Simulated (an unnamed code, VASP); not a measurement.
# CdF2 in two plane-wave programs, part 2 of 2

Wanted: the spread between two codes on one cell, functional and k mesh. The cell is taken from a series of runs on this material, whose earlier steps may have relaxed, scaled, displaced or heated it; both programs get it as it stands.

VASP 6.6.1 and the unnamed code.

So far: Set-up; VASP: zone-centre phonons, PBE.

## 3. The unnamed code: zone-centre phonons, PBE

Level of this step: the unnamed code beside VASP: Kohn-Sham DFT, plane waves, PBE (unnamed code).

The unnamed code runs on its PAW soft_1 files.

The same cell, functional and mesh now go to the unnamed code, which takes its cutoff from its data sets.

File input.yaml:

```yaml
crystal:
  lattice:
    - [3.6958821455, 0.0, 0.0]
    - [-1.8479410728, 3.0776229111, 0.0]
    - [0.0, 0.0, 27.6]
  atoms:
    - { symbol: Cd, position: [0.0, 0.0, 0.3623188406] }
    - { symbol: F, position: [0.3336144965, 0.667228993, 0.3967662955] }
    - { symbol: F, position: [0.6663855035, 0.332771007, 0.3278713857] }
  periodic: [true, true, false]
kpoints:
  mp_grid: { grid: [9, 9, 1] }
hamiltonian:
  xc: pbe
  pseudopotentials: { kind: paw, paw: { folder: soft_1 } }
scf:
  occupations: { method: fixed }
output:
  eigenvalues: true
phonons:
  method: dfpt
```

Launch:

```bash
$ dft run input.yaml --threads 4 --pin off --max-ram 16384MiB --backend cpu --events-out ev --progress --plain --runs-dir out
```

Numbers of over 12 decimals in the logs are rounded to 6 here.

Log:

```text
Warning: crystal.symmetry: narrowed to the stabiliser of the run's FFT grids — unitary ops 4 → 2. A phonons.method: dfpt run fills in the rows of the dynamical matrix that it does not solve by its symmetry operations, which is exact only for operations that map its FFT grids onto themselves: filled in by any other, the frequencies could depend on the order in which like atoms are typed, or, by more than the grids' own error, on where the crystal sits among the grids' points. Excluded: 2 operations. The run can therefore solve more perturbations, solve them on more k-points, or both, and cost more. [rest of the remark cut]
Engine: dft, aarch64-unknown-linux-gnu
Pseudopotentials: kind: paw
Pseudopotential: Cd, paw, valence charge 20, recommended cutoff 420 eV (normal), soft_1/Cd.paw
Pseudopotential: F, paw, valence charge 7, recommended cutoff 420 eV (normal), soft_1/F.paw
Functional definition: PBE
  parameter kappa = 0.804
  parameter beta = 0.066725
  exchange = pbe_x(kappa = kappa, mu = beta*pi^2/3)
  correlation = pbe_c(beta = beta)
Crystal: 3 atoms, lattice volume = 313.937 Å³
Basis set: ecut = 420 eV, 6069 PW (Γ), exchange–correlation on 60×60×384 points (8 copies of the dense FFT grid, shifted against one another)
Bands: 21, of which v1, the nominal top of the filled ones, is band 17 counted from 1 (16 counted from 0)
Symmetry: 4 space group operations
k-points: 25 of 81 (irreducible under 2 space group operations, time reversal used)
Non-local potential: Cd, projectors of the file, l = 0: 3, l = 1: 2, l = 2: 2, l = 3: 1
Non-local potential: F, projectors of the file, l = 0: 2, l = 1: 2, l = 2: 1
PAW form: soft (Blöchl's): semilocal exchange-correlation on the pseudo side does not see the compensation charge
PAW one-centre angular grid: Cd, 590 points (default); XC on 64 Gauss nodes
PAW one-centre angular grid: F, 110 points (default); XC on 64 Gauss nodes
Initial density: superposition of atomic densities (neutral atoms: chi_scale 0, normalization atom)
Initial wavefunctions: pseudopotential atomic-orbital guess
Functional: x = pbe(κ = 0.804, μ = 0.219515), c = pbe(β = 0.066725)
SCF iter   1: F=—  HF=-9873.948096 eV  |F-HF|=—  |Δ(HF+E_count)|=         —  Δρ=4.48e-2  dr2=6.34e0  ethr=3.10e-3  ⟨swp⟩=6.1  Hψ=2355  notcnv=0  defer=40
preconditioner: auto → none  [insulator: Δε(μ)=4.742 eV  Ē_g=14.999 eV  n_scr=16 (ndim 8)  ℏωp=10.7 eV  f_vac=0.827  ε∞_Penn≈1.5]
SCF iter   2: F=—  HF=-9872.592447 eV  |F-HF|=—  |Δ(HF+E_count)|=    1.36e0  Δρ=3.72e-2  dr2=2.12e0  ethr=3.10e-3  ⟨swp⟩=4.1  Hψ=1399  notcnv=0  defer=50
SCF iter   3: F=—  HF=-9872.034519 eV  |F-HF|=—  |Δ(HF+E_count)|=   5.58e-1  Δρ=6.73e-3  dr2=1.06e-1  ethr=3.10e-3  ⟨swp⟩=3.0  Hψ=1272  notcnv=0  defer=44
SCF iter   4: F=—  HF=-9872.014077 eV  |F-HF|=—  |Δ(HF+E_count)|=   2.04e-2  Δρ=1.69e-3  dr2=6.73e-3  ethr=3.12e-4  ⟨swp⟩=4.0  Hψ=1322  notcnv=0  defer=50
SCF iter   5: F=—  HF=-9872.012301 eV  |F-HF|=—  |Δ(HF+E_count)|=   1.78e-3  Δρ=2.35e-4  dr2=8.96e-5  ethr=1.98e-5  ⟨swp⟩=3.3  Hψ=1081  notcnv=0  defer=50
SCF iter   6: F=—  HF=-9872.012326 eV  |F-HF|=—  |Δ(HF+E_count)|=   2.56e-5  Δρ=1.12e-4  dr2=2.86e-5  ethr=2.64e-7  ⟨swp⟩=3.2  Hψ=1192  notcnv=0  defer=50
SCF iter   7: F=—  HF=-9872.012321 eV  |F-HF|=—  |Δ(HF+E_count)|=   5.91e-6  Δρ=3.73e-5  dr2=3.35e-6  ethr=8.42e-8  ⟨swp⟩=2.7  Hψ=921  notcnv=0  defer=49
SCF iter   8: F=—  HF=-9872.012397 eV  |F-HF|=—  |Δ(HF+E_count)|=   7.68e-5  Δρ=6.08e-6  dr2=7.11e-8  ethr=9.86e-9  ⟨swp⟩=2.7  Hψ=885  notcnv=0  defer=47
SCF iter   9: F=—  HF=-9872.012397 eV  |F-HF|=—  |Δ(HF+E_count)|=   5.34e-9  Δρ=4.00e-7  dr2=2.48e-10  ethr=2.09e-10  ⟨swp⟩=3.1  Hψ=1155  notcnv=0  defer=46
SCF iter  10: F=-9872.012397 eV  HF=-9872.012397 eV  |F-HF|=3.82e-11  |Δ(HF+E_count)|=  1.27e-10  Δρ=2.21e-7  dr2=8.67e-11  ethr=1.00e-12  ⟨swp⟩=19.7  Hψ=4912  notcnv=0
SCF 1 converged in 10 iterations: F = -9872.012397 eV  dr2 = 8.67e-11
  greatest PAW one-centre occupation: 1.000 electrons in one spin orbital (limit 2), on the Cd atom at site 0 (counted from 0), in its partial waves of l = 1
DFPT response loops at Γ: preconditioner auto → none (the input reference at scf.mixing.eps_inf says where Resta's filter doesn't serve); β = 0.50; Broyden in place of MSR1
SCF converged after 10 iterations
Free energy (F): -9872.012397 eV
Harris-Foulkes:  -9872.012397 eV  (|F-HF|=3.82e-11)
Internal energy: -9872.012397 eV  (E = F + TS)
E sigma→0 (E₀):  -9872.012397 eV
Fermi energy:    -8.644390 eV
--- Per-component energies (eV) ---
  E_band       = -990.022219
  E_kinetic    = 833.193399
  E_local      = -59908.851908  (includes V_loc(G=0)·N_el)
  E_nonlocal   = 297.761153
  E_hartree    = 29442.995715
  E_xc         = -308.725397
  E_vxc        = -391.027410  (∫ρ·V_xc dr)
  E_paw        = -4511.698132  (= ΣΔE_a)
  E_vpaw       = -707.089679  (= ΣTr[D̂ρ^β])
  E_aug_tail   = 0.001785  (compensation charges beyond the density's cutoff)
  E_ewald      = 24283.310987
  E_smearing   = -0.000000  (= −TS)
  E_closure    = -0.000000  (closes the sum)
  Σ components = -9872.012397   (vs F -9872.012397, Δ=0.00e0)
--- Band table (eV; the first three rows and the last of 25) ---
  k-point 0: bands = [... 13 lower, -9.7488, -9.3828, -8.7436, -8.6681, -4.8775, -1.5046 (-1.5046°), -0.0809, 0.2185]
  k-point 1: bands = [... 13 lower, -9.7183, -9.3394, -8.8027, -8.7681, -4.5353, -1.2847 (-1.2847°), 0.1023, 0.4194]
  k-point 2: bands = [... 13 lower, -9.8983, -9.2240, -9.0788, -8.7911, -3.6653, -0.6863 (-0.6863°), 0.6407, 1.0132]
  k-point 24: bands = [... 13 lower, -10.1562, -9.5962, -9.0099, -8.7957, -2.1759, 0.5683 (0.5683°), 1.6347, 2.3782]
  ° read free of the cell's end (the report's vacuum.weakly_bound_levels)
--- Phonons (Γ-DFPT): 9 representative perturbations + reference, on 25 of 81 k-points (Σ response iterations 34) ---
  ASR residual: 2.691e-4 → 0.000e0 eV/Å²; symmetrization residual: 6.975e-6 eV/Å²
  The last average, over the group as it would stand without the narrowing to the FFT grids, took up to 1.283e-6 eV/Å² of the zone centre's force constants
  ASR residual per site (eV/Å²): 1.48e-5 2.69e-4 2.69e-4
  Γ frequencies (cm⁻¹): 0.00 0.00 0.00 217.34 222.09 232.02 245.76 276.66 295.68
  non-analytic LO–TO correction: not included (Born effective charges unavailable; polar crystals: no LO–TO splitting at Γ)
```

Elapsed: 33 s, on 4 threads of Arm Neoverse V2, shared host; peak memory 1 GiB.

## 4. Differences

Known differences besides the potentials themselves: fixed occupations in the unnamed code, narrow Gaussian smearing in VASP; the unnamed code cuts the interaction across the vacuum, VASP repeats the sheet without a dipole correction; the data sets hold 34 valence electrons in the unnamed code (on its PAW soft_1 files) and 26 in VASP; the cutoff is 420 eV in the unnamed code and 600 eV in VASP. Total energies have different zeros and are not compared.

Both answers:

```
             quantity  unnamed  VASP  difference
optical mode 1 (cm⁻¹)   217.3  226.3     -3.95 %
optical mode 2 (cm⁻¹)   222.1  235.6     -5.74 %
optical mode 3 (cm⁻¹)   232.0  240.2     -3.42 %
optical mode 4 (cm⁻¹)   245.8  255.6     -3.86 %
optical mode 5 (cm⁻¹)   276.7  279.0     -0.84 %
optical mode 6 (cm⁻¹)   295.7  296.7     -0.33 %
```

Modes are paired by rising frequency, not by their patterns, so a pair may set unlike modes beside each other; they are those without the splitting of longitudinal modes. Where the cell holds vacuum, a pressure given here is an average over it and none of the material.

## 5. Outcome

* r.m.s. difference of the optical zone-centre modes, each program's sorted by frequency (zone-centre phonons, PBE): 8.5 cm⁻¹
* difference in optical mode 2 (zone-centre phonons, PBE): -5.7 %

What this shows: The r.m.s. difference of the optical zone-centre modes, each program's sorted by frequency is 8.5 cm⁻¹ (zone-centre phonons, PBE). The data sets hold unlike numbers of valence electrons (34 in the unnamed code and 26 in VASP), so part of the differences may come from the potentials. Among the rows given in per cent, the largest difference of the zone-centre phonons, PBE pair is in optical mode 2, -5.7 %. What causes the difference of the zone-centre phonons, PBE pair stays open here. How closely two codes agree says nothing of how well the functional describes the real material.

[Lines on the potential files, build, host, timing and source positions are cut from VASP's logs without a mark.]

[Logs are printed without paths, hosts, clocks, repeated set-up lines and the standing remarks that a program may print on its own settings, such as how far it seeks lower states.]

[Hosts, paths, dates, database ids (printed as entryN), source tags and the programs' standing remarks are cut or masked in the printed files.]

[VASP runs that did not converge can be left out without a line of their own.]
